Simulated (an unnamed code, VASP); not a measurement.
## One calculation of Na3Nb, two programs

The input INCAR:

```
SYSTEM = Na3Nb
  PREC = Accurate
  ENCUT = 600
  EDIFF = 1E-6
  ISMEAR = 0
  SIGMA = 0.1
  LREAL = .FALSE.
  LASPH = .TRUE.
  NELM = 80
  ALGO = Normal
  ISIF = 3
  LWAVE = .FALSE.
  LCHARG = .FALSE.
  GGA = PE
  IBRION = 2
  NSW = 90
  EDIFFG = -0.04
```

The input KPOINTS:

```
regular mesh
0
G
  4 4 4
  0 0 0
```

File POSCAR:

```
Na3Nb
1.0
    4.2402376978      0.0000000000      0.0000000000
    0.0000000000      4.2402376978      0.0000000000
    0.0000000000      0.0000000000      4.2402376978
Na Nb
3 1
Direct
    0.0000000000      0.5000000000      0.5000000000
    0.5000000000      0.0000000000      0.5000000000
    0.5000000000      0.5000000000      0.0000000000
    0.0000000000      0.0000000000      0.0000000000
```

Input for the unnamed code:

```yaml
crystal:
  lattice:
    - [4.2402376978, 0.0, 0.0]
    - [0.0, 4.2402376978, 0.0]
    - [0.0, 0.0, 4.2402376978]
  atoms:
    - { symbol: Na, position: [0.0, 0.5, 0.5] }
    - { symbol: Na, position: [0.5, 0.0, 0.5] }
    - { symbol: Na, position: [0.5, 0.5, 0.0] }
    - { symbol: Nb, position: [0.0, 0.0, 0.0] }
basis:
  ecutwfc: 420
kpoints:
  mp_grid: { grid: [4, 4, 4] }
hamiltonian:
  xc: pbe
scf:
  occupations: { method: gaussian, width: 0.1 }
  lower_state_search: "off"
output:
  forces: true
  stress: true
  eigenvalues: true
relax:
  adjacent_minimum: "off"
  f_tol: 0.04
  max_steps: 70
  cell: { stress_tol: 0.4 }
```

Alike in both runs: task relaxation of cell and atoms; functional PBE; k mesh 4 × 4 × 4; occupations gaussian, width 0.1 eV; no spin polarisation.

|  | VASP | unnamed code |
| --- | --- | --- |
| version | VASP 6.6.1 | unnamed code |
| potentials or method | VASP PAW PBE potentials, release 64 (Na_pv, Nb_sv) | scalar-relativistic, plane waves, PAW |
| plane-wave cutoff (eV) | 600 | 420 |
| valence electrons in the cell | 34 | 40 |

The unnamed code gave:

```
gap on the k mesh at the Fermi level, each at its own relaxed structure (eV) : none
relaxed volume (Å³/atom)                                                     : 26.39
relaxed cell length with the largest relative difference (Å)                 : 4.726
energy change over the relaxation (meV/atom)                                 : -244
```

Problem. What did VASP give for the same quantities?

Solution. gap on the k mesh at the Fermi level, each at its own relaxed structure (eV): none; relaxed volume (Å³/atom): 26.37; relaxed cell length with the largest relative difference (Å): 4.725; energy change over the relaxation (meV/atom): -244.

A gap of «none» marks a metal or a gap that the smearing closes. The two sets of potentials don't hold the same shells in valence.

Caveats: the k mesh is coarse (spacing up to 0.37 Å⁻¹), so the values aren't converged; the volume moved by over 15 % (VASP).

How long it took:

- unnamed code: 5.9 s of wall time on 1 thread of an Intel Xeon 6975P-C (Granite Rapids), started by `dft run input.yaml --threads 1 --pin off --max-ram 2560MiB --backend cpu --events-out ev --progress --plain --runs-dir out`.

Each time is that of a single run on a host shared with other jobs, which can slow it. The unnamed code's time covers its whole relaxation, of 7 steps. The unnamed code was a development build. These times show the scale of the cost.
